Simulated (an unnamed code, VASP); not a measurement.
## Cross-check of CrGe2N4 (CrGe2N4 monolayer) between VASP and the unnamed code

Wanted: the spread between two codes on one cell, functional and k mesh.

Calculated with the unnamed code; plane waves, with VASP 6.6.1 beside it; band structure at PBE with D3(BJ).

## 1. Set-up

The cell holds 7 atoms: 4 N, 2 Ge and 1 Cr. Cell: a = 2.958 Å, b = 2.958 Å, c = 24.856 Å, α = 90.0°, β = 90.0°, γ = 120.0°. Vacuum lies along c.

## 2. The unnamed code: band structure, PBE with D3(BJ)

The unnamed code runs on its default PAW (the set named soft_2) files.

The same path points are solved in both programs, so levels can be compared one by one.

input.yaml reads:

```yaml
crystal:
  lattice:
    - [2.9578816969, 0.0, 0.0]
    - [-1.4789408485, 2.5616006909, 0.0]
    - [0.0, 0.0, 24.8555282501]
  atoms:
    - { symbol: "N", position: [0.0, 0.0, 0.3506187778] }
    - { symbol: "N", position: [0.3333333333, 0.6666666667, 0.4549913073] }
    - { symbol: "N", position: [0.3333333333, 0.6666666667, 0.5450086927] }
    - { symbol: "N", position: [0.0, 0.0, 0.6493812222] }
    - { symbol: Ge, position: [0.3333333333, 0.6666666667, 0.3786775377] }
    - { symbol: Ge, position: [0.3333333333, 0.6666666667, 0.6213224623] }
    - { symbol: Cr, position: [0.0, 0.0, 0.5], spin: 3.0 }
hamiltonian:
  xc: pbe
  pseudopotentials: { kind: paw }
  dispersion: d3bj
magnetization:
  spin_polarized: true
kpoints:
  mp_grid: { grid: [12, 12, 1] }
  band_path:
    path:
      - [0.0, 0.0, 0.0]
      - [0.03846, 0.0, 0.0]
      - [0.07692, 0.0, 0.0]
      - [0.15385, 0.0, 0.0]
      - [0.19231, 0.0, 0.0]
      - [0.26923, 0.0, 0.0]
      - [0.30769, 0.0, 0.0]
      - [0.34615, 0.0, 0.0]
      - [0.42308, 0.0, 0.0]
      - [0.46154, 0.0, 0.0]
      - [0.5, 0.0, 0.0]
      - [0.48718, 0.02564, 0.0]
      - [0.47436, 0.05128, 0.0]
      - [0.44872, 0.10256, 0.0]
      - [0.4359, 0.12821, 0.0]
      - [0.41026, 0.17949, 0.0]
      - [0.39744, 0.20513, 0.0]
      - [0.37179, 0.25641, 0.0]
      - [0.35897, 0.28205, 0.0]
      - [0.34615, 0.30769, 0.0]
      - [0.33333, 0.33333, 0.0]
      - [0.30769, 0.30769, 0.0]
      - [0.25641, 0.25641, 0.0]
      - [0.23077, 0.23077, 0.0]
      - [0.20513, 0.20513, 0.0]
      - [0.15385, 0.15385, 0.0]
      - [0.12821, 0.12821, 0.0]
      - [0.07692, 0.07692, 0.0]
      - [0.05128, 0.05128, 0.0]
      - [0.0, 0.0, 0.0]
    npoints: 1
scf:
  occupations: { method: fermi_dirac, width: 0.05 }
  n_extra_bands: 12
efield:
  axis: 3
  dipole_correction: true
  ramp_width: 0.04
output:
  forces: true
  eigenvalues: true
```

Run with:

```bash
dft run input.yaml --threads 4 --pin off --max-ram 9216MiB --backend cpu --events-out ev --progress --plain --runs-dir out
```

Numbers of over 12 decimals in the logs are rounded to 6 here.

Output:

```text
scf.n_extra_bands = 12 over 31 filled bands (N_el = 62.0): the run solves 43 bands
Engine: dft, aarch64-unknown-linux-gnu
Pseudopotentials: kind: paw
Pseudopotential: N, paw, valence charge 5, recommended cutoff 420 eV (normal), N.paw
Pseudopotential: Ge, paw, valence charge 14, recommended cutoff 420 eV (normal), Ge.paw
Pseudopotential: Cr, paw, valence charge 14, recommended cutoff 420 eV (normal), Cr.paw
Functional definition: PBE
  parameter kappa = 0.804
  parameter beta = 0.066725
  exchange = pbe_x(kappa = kappa, mu = beta*pi^2/3)
  correlation = pbe_c(beta = beta)
Crystal: 7 atoms, lattice volume = 188.328 Å³
Basis set: ecut = 420 eV, 3599 PW (Γ), exchange–correlation on 40×40×360 points (8 copies of the dense FFT grid, shifted against one another)
Bands: 43, of which v1, the nominal top of the filled ones, is band 31 counted from 1 (30 counted from 0)
Symmetry: 6 space group operations
k-points: 19 of 144 (time reversal used)
Non-local potential: N, projectors of the file, l = 0: 2, l = 1: 2, l = 2: 1
Non-local potential: Ge, projectors of the file, l = 0: 2, l = 1: 2, l = 2: 3, l = 3: 1
Non-local potential: Cr, projectors of the file, l = 0: 3, l = 1: 2, l = 2: 3, l = 3: 1
PAW form: soft (Blöchl's): semilocal exchange-correlation on the pseudo side does not see the compensation charge
PAW one-centre angular grid: N, 110 points (default); XC on 64 Gauss nodes
PAW one-centre angular grid: Ge, 590 points (default); XC on 64 Gauss nodes
PAW one-centre angular grid: Cr, 590 points (default); XC on 64 Gauss nodes
Initial density: superposition of atomic densities (neutral atoms: chi_scale 0, normalization atom)
Starting moments: Σ|m| = 3 μB on 1 of 7 sites
Initial wavefunctions: pseudopotential atomic-orbital guess
Functional: x = pbe(κ = 0.804, μ = 0.219515), c = pbe(β = 0.066725)
SCF iter   1: F=—  HF=-13515.238212 eV  |F-HF|=—  |Δ(HF+E_count)|=         —  Δρ=1.14e-1 (↑1.14e-1 ↓5.77e-2)  dr2=4.22e1  dr2_m=5.53e0  M=0.018 μB ∫|m|=0.263 μB  β_m=0.30  ethr=3.10e-3  p=0.000 e·Å  D=2.65e-14 V/Å  ΔV_dip=-0.00 eV  dr2_dipole=1.31e-7  V_vac-E_F(+/−)=6.84/6.84 eV  ⟨swp⟩=9.2  Hψ=7536  notcnv=0  defer=4
Mixer restart at iter 1: flushing history
efield: sawtooth ramp at fractional position 0.9800 (placed from the atoms, in the widest stretch of the axis that holds none; the zero of the levels goes with the place), width 0.0400; the density the first Hamiltonian is built on has a dipole p = 0.000 e·Å; the dipole correction subtracts the counter field D = 2.65e-14 V/Å, which shifts the + side's vacuum level by -0.00 eV against the − side's; the planar-averaged density in the ramp window peaks in size at 1.8e-5 e/Å³
preconditioner: auto → LDOS  [metal: Δε(μ)=0.084 eV  Ē_g=18.821 eV  σ=0.050 eV  W_gap=0.35  n_scr=16 (ndim 8)  ℏωp=19.9 eV  f_vac=0.581  D(μ)=0.27/eV (n_scr^D=2)]
spin=Collinear: LDOS preconditioning applied to the charge; magnetization (m = ρ↑ − ρ↓) channel mixes plain (no charge-response kernel on spin).
SCF iter   2: F=—  HF=-13506.132927 eV  |F-HF|=—  |Δ(HF+E_count)|=    9.11e0  Δρ=4.19e-2 (↑4.19e-2 ↓3.98e-2)  dr2=1.28e0  dr2_m=2.43e0  M=0.101 μB ∫|m|=0.348 μB  β_m=0.34  ethr=3.10e-3  p=-0.000 e·Å  D=-1.83e-4 V/Å  ΔV_dip=0.00 eV  dr2_dipole=2.03e-6  V_vac-E_F(+/−)=6.93/6.92 eV  ⟨swp⟩=3.7  Hψ=4185  notcnv=0  defer=150
density mixer auto → msr1: a metal under ldos (density of states about μ 0.39 of a free-electron gas's, 16 screened modes)
SCF iter   3: F=—  HF=-13505.596932 eV  |F-HF|=—  |Δ(HF+E_count)|=   5.36e-1  Δρ=2.59e-2 (↑2.47e-2 ↓2.59e-2)  dr2=2.79e-1  dr2_m=9.61e-1  M=0.086 μB ∫|m|=0.288 μB  β_m=0.58  ethr=2.07e-3  p=-0.000 e·Å  D=-3.87e-5 V/Å  ΔV_dip=0.00 eV  dr2_dipole=4.36e-8  V_vac-E_F(+/−)=6.43/6.43 eV  ⟨swp⟩=2.1  Hψ=2652  notcnv=0  defer=174
SCF iter   4: F=—  HF=-13505.568439 eV  |F-HF|=—  |Δ(HF+E_count)|=   2.85e-2  Δρ=9.90e-3 (↑7.73e-3 ↓9.90e-3)  dr2=8.72e-1  dr2_m=3.83e-2  M=0.009 μB ∫|m|=0.097 μB  β_m=0.47  ethr=4.50e-4  p=-0.000 e·Å  D=-1.37e-4 V/Å  ΔV_dip=0.00 eV  dr2_dipole=2.58e-6  V_vac-E_F(+/−)=5.20/5.19 eV  ⟨swp⟩=3.8  Hψ=3246  notcnv=0  defer=176
SCF iter   5: F=—  HF=-13505.430833 eV  |F-HF|=—  |Δ(HF+E_count)|=   1.38e-1  Δρ=2.54e-3 (↑2.54e-3 ↓1.63e-3)  dr2=2.27e-2  dr2_m=5.13e-3  M=0.017 μB ∫|m|=0.083 μB  β_m=0.47  ethr=4.50e-4  p=0.000 e·Å  D=8.00e-6 V/Å  ΔV_dip=-0.00 eV  dr2_dipole=6.70e-8  V_vac-E_F(+/−)=5.97/5.97 eV  ⟨swp⟩=3.0  Hψ=2725  notcnv=0  defer=176
SCF iter   6: F=—  HF=-13505.427450 eV  |F-HF|=—  |Δ(HF+E_count)|=   3.38e-3  Δρ=1.09e-3 (↑9.05e-4 ↓1.09e-3)  dr2=1.26e-3  dr2_m=1.27e-3  M=0.010 μB ∫|m|=0.054 μB  β_m=0.74  ethr=3.67e-5  p=0.000 e·Å  D=4.37e-6 V/Å  ΔV_dip=-0.00 eV  dr2_dipole=6.46e-9  V_vac-E_F(+/−)=5.83/5.83 eV  ⟨swp⟩=2.1  Hψ=2446  notcnv=0  defer=176
SCF iter   7: F=—  HF=-13505.428055 eV  |F-HF|=—  |Δ(HF+E_count)|=   6.04e-4  Δρ=5.13e-4 (↑5.13e-4 ↓2.98e-4)  dr2=1.24e-3  dr2_m=1.23e-4  M=0.003 μB ∫|m|=0.016 μB  β_m=0.65  ethr=2.04e-6  p=-0.000 e·Å  D=-3.83e-6 V/Å  ΔV_dip=0.00 eV  dr2_dipole=8.81e-7  V_vac-E_F(+/−)=5.84/5.84 eV  ⟨swp⟩=2.7  Hψ=2877  notcnv=0  defer=176
[...]
SCF iter  12: F=—  HF=-13505.427908 eV  |F-HF|=—  |Δ(HF+E_count)|=   3.13e-7  Δρ=1.40e-5 (↑1.40e-5 ↓1.40e-5)  dr2=2.18e-6  dr2_m=1.41e-7  M=0.000 μB ∫|m|=0.000 μB  β_m=0.47  ethr=8.62e-9  p=-0.000 e·Å  D=-1.42e-4 V/Å  ΔV_dip=0.00 eV  dr2_dipole=6.75e-7  V_vac-E_F(+/−)=5.84/5.84 eV  ⟨swp⟩=2.6  Hψ=2718  notcnv=0  defer=176
SCF iter  13: F=—  HF=-13505.427907 eV  |F-HF|=—  |Δ(HF+E_count)|=   3.02e-7  Δρ=7.69e-6 (↑7.69e-6 ↓7.21e-6)  dr2=4.50e-8  dr2_m=8.51e-8  M=0.000 μB ∫|m|=0.000 μB  β_m=0.64  ethr=3.52e-9  p=0.000 e·Å  D=4.29e-6 V/Å  ΔV_dip=-0.00 eV  dr2_dipole=6.50e-10  V_vac-E_F(+/−)=5.84/5.84 eV  ⟨swp⟩=2.0  Hψ=1906  notcnv=0  defer=176
SCF iter  14: F=—  HF=-13505.427908 eV  |F-HF|=—  |Δ(HF+E_count)|=   1.69e-7  Δρ=5.25e-6 (↑5.25e-6 ↓3.44e-6)  dr2=1.38e-7  dr2_m=2.47e-8  M=0.000 μB ∫|m|=0.000 μB  β_m=0.65  ethr=7.26e-11  p=-0.000 e·Å  D=-6.87e-6 V/Å  ΔV_dip=0.00 eV  dr2_dipole=2.59e-9  V_vac-E_F(+/−)=5.84/5.84 eV  ⟨swp⟩=2.7  Hψ=2957  notcnv=0  defer=176
SCF iter  15: F=—  HF=-13505.427908 eV  |F-HF|=—  |Δ(HF+E_count)|=   5.66e-9  Δρ=1.91e-6 (↑1.91e-6 ↓1.42e-6)  dr2=1.80e-8  dr2_m=2.85e-9  M=0.000 μB ∫|m|=0.000 μB  β_m=0.62  ethr=7.26e-11  p=-0.000 e·Å  D=-1.69e-6 V/Å  ΔV_dip=0.00 eV  dr2_dipole=5.29e-11  V_vac-E_F(+/−)=5.84/5.84 eV  ⟨swp⟩=2.1  Hψ=2700  notcnv=0  defer=176
SCF iter  16: F=—  HF=-13505.427908 eV  |F-HF|=—  |Δ(HF+E_count)|=  8.80e-10  Δρ=7.88e-7 (↑6.96e-7 ↓7.88e-7)  dr2=2.73e-9  dr2_m=3.82e-10  M=0.000 μB ∫|m|=0.000 μB  β_m=0.57  ethr=2.90e-11  p=0.000 e·Å  D=5.96e-7 V/Å  ΔV_dip=-0.00 eV  dr2_dipole=2.04e-11  V_vac-E_F(+/−)=5.84/5.84 eV  ⟨swp⟩=2.4  Hψ=2409  notcnv=0  defer=176
SCF iter  17: F=—  HF=-13505.427908 eV  |F-HF|=—  |Δ(HF+E_count)|=   3.26e-9  Δρ=4.35e-7 (↑4.35e-7 ↓3.63e-7)  dr2=9.45e-10  dr2_m=1.02e-10  M=0.000 μB ∫|m|=0.000 μB  β_m=0.61  ethr=4.40e-12  p=0.000 e·Å  D=1.41e-7 V/Å  ΔV_dip=-0.00 eV  dr2_dipole=2.07e-16  V_vac-E_F(+/−)=5.84/5.84 eV  ⟨swp⟩=13.1  Hψ=7737  notcnv=0
SCF iter  18: F=-13505.427908 eV  HF=-13505.427908 eV  |F-HF|=1.27e-10  |Δ(HF+E_count)|=  3.15e-10  Δρ=2.10e-7 (↑2.10e-7 ↓1.99e-7)  dr2=3.28e-10  dr2_m=2.18e-11  M=0.000 μB ∫|m|=0.000 μB  ethr=1.52e-12  p=-0.000 e·Å  D=-6.10e-8 V/Å  ΔV_dip=0.00 eV  dr2_dipole=3.81e-13  V_vac-E_F(+/−)=5.84/5.84 eV  ⟨swp⟩=3.1  Hψ=3387  notcnv=0
SCF 1 converged in 18 iterations: F = -13505.427908 eV  dr2 = 3.28e-10
  greatest PAW one-centre occupation: 1.000 electrons in one spin orbital (limit 2), on the Cr atom at site 6 (counted from 0), in its partial waves of l = 0
WARN: the starting moments were not kept: the SCF closed with an absolute magnetisation of 5.9e-6 μB, where they sum to 3 μB in size (1 site). That is at most 0.1 of that sum. Measured as dr2_m measures the in/out step, that magnetisation stands 7.9e-12 eV from none, at or under the dr2_threshold of 1.0e-7 eV: it is no larger than a step whose dr2_m would equal this threshold. The system may hold no moment; this SCF  [...]
NSCF: frozen V_eff on 30 k-points
efield: sawtooth ramp at fractional position 0.9800 (kept from the solve that this one continues, or follows in the run), width 0.0400; the density the first Hamiltonian is built on has a dipole p = -0.000 e·Å; the dipole correction subtracts the counter field D = -6.10e-8 V/Å, which shifts the + side's vacuum level by +0.00 eV against the − side's; the planar-averaged density in the ramp window peaks in size at 1.7e-5 e/Å³
SCF converged after 18 iterations
Magnetization: 0.0000 μB (31.0000 up, 31.0000 down)
Absolute magnetization: 0.0000 μB (∫|ρ↑−ρ↓|, with the PAW one-centre terms)
Spin contamination: 0.0000 ħ² per cell (⟨S²⟩ above its minimum at these occupations)
Per-site moments (μB) at R_I (Å): [(-1.278607380380004e-7, 0.760919), (1.267928552366025e-6, 0.782438), (1.2703741778548083e-6, 0.782438), (-9.78529230205441e-8, 0.760919), (-6.091085086217773e-8, 0.760919), (-6.591667270270243e-8, 0.760919), (1.1337082522501079e-7, 0.842134)]
Free energy (F): -13505.427908 eV
Harris-Foulkes:  -13505.427908 eV  (|F-HF|=1.27e-10)
Internal energy: -13505.425060 eV  (E = F + TS)
E sigma→0 (E₀):  -13505.426484 eV
Entropy (-TS):   -0.002848 eV (-0.407 meV/atom)
Fermi energy:    1.224031 eV
Dipole field:    D = -0.000001 V/Å  (p = -0.000001 e·Å, saw-weighted, corrected)
Work function:   Φ+ = 5.8419 eV   Φ− = 5.8419 eV
Levels:          The Fermi level and band energies are counted from a zero that moves with the ramp; work functions are not
--- Per-component energies (eV) ---
  E_band       = -1079.448572
  E_kinetic    = 1083.584313
  E_local      = -84307.050681  (includes V_loc(G=0)·N_el)
  E_nonlocal   = 1105.813622
  E_hartree    = 41299.307054
  E_xc         = -529.720027
  E_vxc        = -611.422517  (∫ρ·V_xc dr)
  E_paw        = -5748.143916  (= ΣΔE_a)
  E_vpaw       = -948.989295  (= ΣTr[D̂ρ^β])
  E_aug_tail   = 0.001196  (compensation charges beyond the density's cutoff)
  E_efield     = 0.000000  (sawtooth field / dipole correction)
  E_vefield    = 0.000000  (∫n·V_field dr)
  E_ewald      = 33592.263487
  E_disp       = -1.480108  (pairwise vdW)
  E_smearing   = -0.002848  (= −TS)
  E_closure    = -0.000000  (closes the sum)
  Σ components = -13505.427908   (vs F -13505.427908, Δ=0.00e0)
--- Forces (eV/Å), atoms counted from 1 ---
  atom   1  N     -0.00000000    -0.00000000     0.41481095
  atom   2  N     -0.00000000    -0.00000000    -0.27186743
  atom   3  N     -0.00000000    -0.00000000     0.27186917
  atom   4  N     -0.00000000    -0.00000000    -0.41481061
  atom   5  Ge     0.00000000     0.00000000    -0.09797953
  atom   6  Ge     0.00000000     0.00000000     0.09797719
  atom   7  Cr    -0.00000000    -0.00000000     0.00000116
  max |Σ_I F_I| component: 8.99e-7 eV/Å
--- Band table (eV; the first three rows and the last of 38) ---
  k-point 0 ↑: bands = [... 27 lower, -0.9862, -0.9862, -0.3562, 1.1035, 3.0153, 3.0153, 3.3044, 3.3044, ... 8 higher]
  k-point 1 ↑: bands = [... 27 lower, -1.2011, -1.0927, -0.2292, 1.1012, 2.8334, 2.9657, 3.1296, 3.2159, ... 8 higher]
  k-point 2 ↑: bands = [... 27 lower, -1.5058, -1.3640, -0.2738, 0.8600, 2.6827, 2.7136, 2.9734, 3.4068, ... 8 higher]
  k-point 18 ↓: bands = [... 27 lower, -2.3214, -1.1431, -0.6684, 0.3839, 1.2915, 2.5449, 3.2805, 3.5384, ... 8 higher]
```

Elapsed: 24 s, on 4 threads of Arm Neoverse V1, shared host; peak memory 0.65 GiB.

The column dr2 measures how far the density is from self-consistency, as an energy; F and HF (Harris–Foulkes) agree once it is small.

(Continued in part 2 of 2.)

[Lines on the potential files, build, host, timing and source positions are cut from VASP's logs without a mark.]

[Logs are printed without paths, hosts, clocks, repeated set-up lines and the standing remarks that a program may print on its own settings, such as how far it seeks lower states.]

[Hosts, paths, dates, database ids (printed as entryN), source tags and the programs' standing remarks are cut or masked in the printed files.]
